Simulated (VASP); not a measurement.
# CuS (F-43m) in VASP: single point with r2SCAN+U

Aim: the single point of CuS with r2SCAN+U.

All numbers are computed with VASP 6.6.1; they aren't measurements. Logs are shortened: lines on timing, memory, paths and dates and some standing lists are left out, and cuts for length are marked.

**1. The cell of the first run**

The structure is cubic, space group F-43m (No. 216). Conventional cell: a = 5.638 Å, b = 5.638 Å, c = 5.638 Å, α = 90.00°, β = 90.00°, γ = 90.00°. Cu (site symmetry -43m) has 4 S at 2.44 Å within 3.2 Å. S (site symmetry -43m) has 4 Cu at 2.44 Å within 3.2 Å.

**2. Single point, r2SCAN+U, collinear spin**

POSCAR

```
CuS
1.0
    0.0000000000      2.8189258500      2.8189258500
    2.8189258500      0.0000000000      2.8189258500
    2.8189258500      2.8189258500      0.0000000000
Cu S
1 1
Direct
    0.0000000000      0.0000000000      0.0000000000
    0.2500000000      0.2500000000      0.2500000000
```

INCAR.step1

```
PREC = Accurate ; ENCUT = 520
ISMEAR = 0 ; SIGMA = 0.05
LREAL = F ; LASPH = T
NELM = 150 ; ISPIN = 2
MAGMOM = 0.18 0.22 ; LMAXMIX = 4
LDAU = T ; LDAUTYPE = 2
LDAUL = 2 -1 ; LDAUU = 3 0
LDAUJ = 0 0 ; NBANDS = 20
GGA = PE ; ALGO = Normal
EDIFF = 1E-4 ; LWAVE = T
LCHARG = F
```

INCAR.step2

```
PREC = Accurate ; ENCUT = 520
EDIFF = 1E-6 ; ISMEAR = 0
SIGMA = 0.05 ; LREAL = F
LASPH = T ; NELM = 150
ALGO = Normal ; ISIF = 2
LWAVE = F ; LCHARG = T
ISPIN = 2 ; MAGMOM = 0.18 0.22
LORBIT = 11 ; LMAXMIX = 4
LDAU = T ; LDAUTYPE = 2
LDAUL = 2 -1 ; LDAUU = 3 0
LDAUJ = 0 0 ; LDAUPRINT = 1
METAGGA = R2SCAN ; LMIXTAU = T
LELF = T ; LVHAR = T
NBANDS = 20 ; ISTART = 1
```

KPOINTS

```
regular mesh
0
Gamma
  6 6 6
```

Potentials or basis: VASP PAW PBE potentials, release 64 (Cu, S).

Launch:

```sh
cat potpaw_PBE.64/Cu/POTCAR potpaw_PBE.64/S/POTCAR > POTCAR
cp INCAR.step1 INCAR
mpirun -np 1 vasp_std > vasp.out
cp INCAR.step2 INCAR
mpirun -np 1 vasp_std > vasp.out
```

OUTCAR:

```text
PREC = Accurate
   ENCUT = 520
   EDIFF = 1E-6
   ISMEAR = 0
   LREAL = F
   LASPH = T
   NELM = 150
   ISIF = 2
   ISPIN = 2
   LORBIT = 11
   METAGGA = R2SCAN
   ISTART = 1

 ion  position               nearest neighbor table
   1  0.000  0.000  0.000-   2 2.44   2 2.44   2 2.44   2 2.44
   2  0.250  0.250  0.250-   1 2.44   1 2.44   1 2.44   1 2.44

  LATTYP: Found a face centered cubic cell.
 ALAT       =     5.6378517000

  Lattice vectors:

 A1 = (   0.0000000000,   2.8189258500,   2.8189258500)
 A2 = (   2.8189258500,   0.0000000000,   2.8189258500)
 A3 = (   2.8189258500,   2.8189258500,   0.0000000000)

Analysis of symmetry for initial positions (statically):
=====================================================================
 Subroutine PRICEL returns:
 Original cell was already a primitive cell.

 Routine SETGRP: Setting up the symmetry group for a
 face centered cubic supercell.

 Subroutine GETGRP returns: Found 24 space group operations
 (whereof 24 operations were pure point group operations)
 out of a pool of 48 trial point group operations.

The static configuration has the point symmetry T_d .

Analysis of symmetry for dynamics (positions and initial velocities):
=====================================================================
 Subroutine PRICEL returns:
 Original cell was already a primitive cell.

 Routine SETGRP: Setting up the symmetry group for a
 face centered cubic supercell.

 Subroutine GETGRP returns: Found 24 space group operations
 (whereof 24 operations were pure point group operations)
 out of a pool of 48 trial point group operations.

The dynamic configuration has the point symmetry T_d .

Analysis of structural, dynamic, and magnetic symmetry:
=====================================================================
 Subroutine PRICEL returns:
 Original cell was already a primitive cell.

 Routine SETGRP: Setting up the symmetry group for a
 face centered cubic supercell.

 Subroutine GETGRP returns: Found 24 space group operations
 (whereof 24 operations were pure point group operations)
 out of a pool of 48 trial point group operations.

The overall configuration has the point symmetry T_d .

 Subroutine INISYM returns: Found 24 space group operations
 (whereof 24 operations are pure point group operations),
 and found     1 'primitive' translations

----------------------------------------------------------------------------------------

                                     Primitive cell

  volume of cell :      44.8003

  direct lattice vectors                    reciprocal lattice vectors
     0.000000000  2.818925850  2.818925850    -0.177372526  0.177372526  0.177372526
     2.818925850  0.000000000  2.818925850     0.177372526 -0.177372526  0.177372526
     2.818925850  2.818925850  0.000000000     0.177372526  0.177372526 -0.177372526

  length of vectors
     3.986563168  3.986563168  3.986563168     0.307218228  0.307218228  0.307218228

  position of ions in fractional coordinates (direct lattice)
     0.000000000  0.000000000  0.000000000
     0.250000000  0.250000000  0.250000000

  ion indices of the primitive-cell ions
   primitive index   ion index
                 1           1
                 2           2

----------------------------------------------------------------------------------------

 KPOINTS: regular mesh

Automatic generation of k-mesh.
 Grid dimensions read from file:
 generate k-points for:    6    6    6

 Generating k-lattice:

  Cartesian coordinates                     Fractional coordinates (reciprocal lattice)
    -0.029562088  0.029562088  0.029562088     0.166666667  0.000000000  0.000000000
     0.029562088 -0.029562088  0.029562088     0.000000000  0.166666667  0.000000000
     0.029562088  0.029562088 -0.029562088     0.000000000  0.000000000  0.166666667

  Length of vectors
     0.051203038  0.051203038  0.051203038

  Shift w.r.t. Gamma in fractional coordinates (k-lattice)
     0.000000000  0.000000000  0.000000000

 Subroutine IBZKPT returns following result:
 ===========================================

 Found     16 irreducible k-points:

 Following reciprocal coordinates:
            Coordinates               Weight
  0.000000  0.000000  0.000000      1.000000
  0.166667  0.000000  0.000000      8.000000
  0.333333  0.000000  0.000000      8.000000
  0.500000  0.000000  0.000000      4.000000
  0.166667  0.166667  0.000000      6.000000
  0.333333  0.166667  0.000000     24.000000
[... 8 lines left out ...]
 -0.333333  0.333333  0.166667     24.000000
 -0.333333  0.500000  0.166667     12.000000
   k-points           NKPTS =     16   k-points in BZ     NKDIM =     16   number of bands    NBANDS=     20
   number of dos      NEDOS =    301   number of ions     NIONS =      2
   total plane-waves  NPLWV =  27000
   dimension x,y,z NGX =    30 NGY =   30 NGZ =   30
   dimension x,y,z NGXF=    60 NGYF=   60 NGZF=   60
   ions per type =               1   1
   NGX,Y,Z   is equivalent  to a cutoff of  12.51, 12.51, 12.51 a.u.
   NGXF,Y,Z  is equivalent  to a cutoff of  25.02, 25.02, 25.02 a.u.
 SYSTEM =  unknown system
   PREC   = accura    normal or accurate (medium, high low for compatibility)
   ISTART =      1    job   : 0-new  1-cont  2-samecut
   ICHARG =      0    charge: 1-file 2-atom 10-const
   ISPIN  =      2    spin polarized calculation?
   LNONCOLLINEAR =      F non collinear calculations
   LSORBIT =      F    spin-orbit coupling
   LASPH  =      T    aspherical Exc in radial PAW
   ENCUT  =  520.0 eV  38.22 Ry    6.18 a.u.   7.41  7.41  7.41*2*pi/ulx,y,z
   NELM   =    150;   NELMIN=  2; NELMDL=  0     # of ELM steps
   EDIFF  = 0.1E-05   stopping-criterion for ELM
   LREAL  =      F    real-space projection
   EDIFFG = 0.1E-04   stopping-criterion for IOM
   NSW    =      0    number of steps for IOM
   IBRION =     -1    ionic relax: 0-MD 1-quasi-New 2-CG
   NFREE  =      0    steps in history (QN), initial steepest desc. (CG)
   ISIF   =      2    stress and relaxation
   ISYM   =      2    0-nonsym 1-usesym 2-fastsym
   POTIM  = 0.5000    time-step for ionic-motion
   TEBEG  =    0.0;   TEEND  =   0.0 temperature during run
   PSTRESS=    0.0 pullay stress
   NELECT =      17.0000    total number of electrons
   NUPDOWN=      -1.0000    fix difference up-down
   EMIN   =  10.00;   EMAX   =-10.00  energy-range for DOS
   EFERMI =   0.00;   METHOD = LEGACY
   ISMEAR =     0;   SIGMA  =   0.05  broadening in eV -4-tet -1-fermi 0-gaus
   EFERMI_NEDOS =   21; number of points for ismear=-14 and -15
   IALGO  =     38    algorithm
   IMIX   =      4    mixing-type and parameters
     AMIX     =   0.40;   BMIX     =  1.00
     AMIX_MAG =   1.60;   BMIX_MAG =  1.00
  volume/ion in A,a.u.               =      22.40       151.16
  Fermi-wavevector in a.u.,A,eV,Ry     =   1.185216  2.239733 19.112605  1.404737
  Thomas-Fermi vector in A             =   2.321414
   LORBIT       =     11    0 simple, 1 ext, 2 COOP (PROOUT), +10 PAW based schemes
 LDA+U is selected, type is set to LDAUTYPE =  2
   angular momentum for each species LDAUL =     2   -1
   U (eV)           for each species LDAUU =   3.0  0.0
   J (eV)           for each species LDAUJ =   0.0  0.0
   METAGGA = R2SCAN    functional components
   LHFCALC =     F    Hartree Fock is set to
   AEXX    =    0.0000 exact exchange contribution
   IVDW    =     0    specifies the selected vdW correction
   LEPSILON=     F    determine dielectric tensor
   LRPA    =     F    only Hartree local field effects (RPA)
 spin polarized calculation
 Gauss-broadening in eV      SIGMA  =   0.05
  energy-cutoff  :      520.00
  volume of cell :       44.80
 maximum number of plane-waves:      1243
 NGX is ok and might be reduce to    30
   NGX = 15   NGY = 15   NGZ = 15

atom =   1  type =  1  l = 2

 onsite density matrix

spin component  1

  0.9373  0.0000  0.0000 -0.0000  0.0000
  0.0000  0.9373 -0.0000  0.0000 -0.0000
  0.0000 -0.0000  0.9566 -0.0000  0.0000
 -0.0000  0.0000 -0.0000  0.9373  0.0000
  0.0000 -0.0000  0.0000  0.0000  0.9566

spin component  2

  0.8824 -0.0000 -0.0000 -0.0000  0.0000
 -0.0000  0.8824  0.0000 -0.0000  0.0000
 -0.0000  0.0000  0.9473  0.0000  0.0000
 -0.0000 -0.0000  0.0000  0.8824 -0.0000
  0.0000  0.0000  0.0000 -0.0000  0.9473

 occupancies and eigenvectors

  o =  0.8824  v =  0.0000  0.0000  0.0000  0.0000  0.0000  0.0000 -0.9937 -0.0000 -0.1119  0.0000      0.0000  0.0000  0.0000  0.0000  0.0000  0.0000  0.0000  0.0000  0.0000  0.0000
  o =  0.8824  v =  0.0000  0.0000  0.0000  0.0000  0.0000  1.0000  0.0000  0.0000  0.0000  0.0000      0.0000  0.0000  0.0000  0.0000  0.0000  0.0000  0.0000  0.0000  0.0000  0.0000
  o =  0.8824  v =  0.0000  0.0000  0.0000  0.0000  0.0000  0.0000 -0.1119 -0.0000  0.9937  0.0000      0.0000  0.0000  0.0000  0.0000  0.0000  0.0000  0.0000  0.0000  0.0000  0.0000
  o =  0.9373  v =  0.0000  0.0701  0.0000  0.9975 -0.0000  0.0000  0.0000  0.0000  0.0000  0.0000      0.0000  0.0000  0.0000  0.0000  0.0000  0.0000  0.0000  0.0000  0.0000  0.0000
  o =  0.9373  v =  1.0000  0.0000  0.0000  0.0000  0.0000  0.0000  0.0000  0.0000  0.0000  0.0000      0.0000  0.0000  0.0000  0.0000  0.0000  0.0000  0.0000  0.0000  0.0000  0.0000
  o =  0.9373  v =  0.0000 -0.9975  0.0000  0.0701  0.0000  0.0000  0.0000  0.0000  0.0000  0.0000      0.0000  0.0000  0.0000  0.0000  0.0000  0.0000  0.0000  0.0000  0.0000  0.0000
  o =  0.9473  v =  0.0000  0.0000  0.0000  0.0000  0.0000  0.0000 -0.0000  0.9794  0.0000 -0.2019      0.0000  0.0000  0.0000  0.0000  0.0000  0.0000  0.0000  0.0000  0.0000  0.0000
  o =  0.9473  v =  0.0000  0.0000  0.0000  0.0000  0.0000  0.0000  0.0000  0.2019 -0.0000  0.9794      0.0000  0.0000  0.0000  0.0000  0.0000  0.0000  0.0000  0.0000  0.0000  0.0000
  o =  0.9566  v =  0.0000 -0.0000 -0.9978  0.0000 -0.0670  0.0000  0.0000  0.0000  0.0000  0.0000      0.0000  0.0000  0.0000  0.0000  0.0000  0.0000  0.0000  0.0000  0.0000  0.0000
  o =  0.9566  v =  0.0000  0.0000 -0.0670  0.0000  0.9978  0.0000  0.0000  0.0000  0.0000  0.0000      0.0000  0.0000  0.0000  0.0000  0.0000  0.0000  0.0000  0.0000  0.0000  0.0000

 number of electron      17.0000016 magnetization       0.4538098

 Free energy of the ion-electron system (eV)
  ---------------------------------------------------
  ext. energy  EPLUGINS =         0.00000000
  ---------------------------------------------------
  free energy    TOTEN  =       -17.77196030 eV

  energy without entropy =      -17.76944829  energy(sigma->0) =      -17.77070430

 E-fermi :   1.5416     XC(G=0):  -9.5372

 val. band max:        1.5302278379   @ k =  -0.1667   0.1667   0.0000
 cond. band min:       1.6191277297   @ k =   0.3333   0.0000   0.0000
 fundamental gap:      0.0888998918
 Fermi energy:         1.5416191988

 spin component 1

 k-point     1 :       0.0000    0.0000    0.0000
  band No.  band energies     occupation
      1     -11.4032      1.00000
      2      -2.0032      1.00000
      3      -2.0032      1.00000
      4      -2.0032      1.00000
      5      -0.9164      1.00000
      6      -0.9164      1.00000
[... 12 lines left out ...]
     19      16.9400      0.00000
[... 328 lines left out ...]
      3      -1.7685      1.00000
      4      -1.5191      1.00000
      5      -0.9187      1.00000
      6      -0.6924      1.00000
[... 12 lines left out ...]
     19      21.4381      0.00000
     20      22.6042      0.00000
 Fermi energy:         1.5416191988

 spin component 2

 k-point     1 :       0.0000    0.0000    0.0000
  band No.  band energies     occupation
      1     -11.0964      1.00000
      2      -1.6037      1.00000
      3      -1.6036      1.00000
      4      -1.6036      1.00000
      5      -0.7396      1.00000
      6      -0.7396      1.00000
[... 12 lines left out ...]
     19      17.0214      0.00000
[... 329 lines left out ...]
      4      -1.1339      1.00000
      5      -0.6207      1.00000
      6      -0.4883      1.00000
[... 12 lines left out ...]
     19      21.5538      0.00000
     20      22.7769      0.00000

------------------------ aborting loop because EDIFF is reached ----------------------------------------

  FORCE on cell =-STRESS in cart. coord.  units (eV):
  Direction    XX          YY          ZZ          XY          YZ          ZX
  --------------------------------------------------------------------------------------
  -------------------------------------------------------------------------------------
  Total       -3.5194687     -3.5194687     -3.5194687      0.0000000      0.0000000      0.0000000
  in kB     -125.8655082   -125.8655082   -125.8655082      0.0000000      0.0000000      0.0000000
  external PRESSURE =    -125.8655082 kB  Pullay stress =       0.0000000 kB

 VOLUME and BASIS-vectors are now :
 -----------------------------------------------------------------------------
  energy-cutoff  :      520.00
  volume of cell :       44.80
      direct lattice vectors                 reciprocal lattice vectors
     0.000000000  2.818925850  2.818925850    -0.177372526  0.177372526  0.177372526
     2.818925850  0.000000000  2.818925850     0.177372526 -0.177372526  0.177372526
     2.818925850  2.818925850  0.000000000     0.177372526  0.177372526 -0.177372526

 POSITION                                       TOTAL-FORCE (eV/Angst)
 -----------------------------------------------------------------------------------
      0.00000      0.00000      0.00000         0.000000      0.000000      0.000000
      1.40946      1.40946      1.40946        -0.000000     -0.000000     -0.000000
 -----------------------------------------------------------------------------------
    total drift:                                0.000024      0.000024      0.000024

  FREE ENERGIE OF THE ION-ELECTRON SYSTEM (eV)
  ---------------------------------------------------
  free  energy   TOTEN  =       -17.7719602980 eV

  energy  without entropy=      -17.7694482929  energy(sigma->0) =      -17.77070430

 total charge

# of ion       s       p       d       tot
------------------------------------------
    1        0.329   0.261   9.249   9.839
    2        1.331   2.281   0.000   3.612
--------------------------------------------------
tot          1.659   2.542   9.249  13.450

 magnetization (x)

# of ion       s       p       d       tot
------------------------------------------
    1       -0.005   0.010   0.184   0.189
    2        0.009   0.172   0.000   0.180
--------------------------------------------------
tot          0.004   0.182   0.184   0.370
```

Run time: 3.7 min. Hardware: 1 thread of Intel Xeon Platinum 8375C at 2.90GHz (Ice Lake), shared host; peak memory 0.2 GiB.

Results:

```
Free energy                                           : -17.7720 eV
Pressure                                              : -12.6 GPa
Net moment                                            : 0.45 μB per cell
Site moments                                          : Cu +0.19; S +0.18 μB
Valence electrons inside the program's atomic spheres : Cu 9.84; S 3.61
```

Eigenvalues of the final occupation matrices:
```tsv
site	spin	trace	eigenvalues
site 1 d	1	4.73	0.94 0.94 0.94 0.96 0.96
site 1 d	2	4.54	0.88 0.88 0.88 0.95 0.95
```

Caveat: the cell stands under tension; the PAW data sets were made with another functional, which shifts forces and pressure a little; a cell with one magnetic atom can't hold antiferromagnetic order, which such compounds often take.
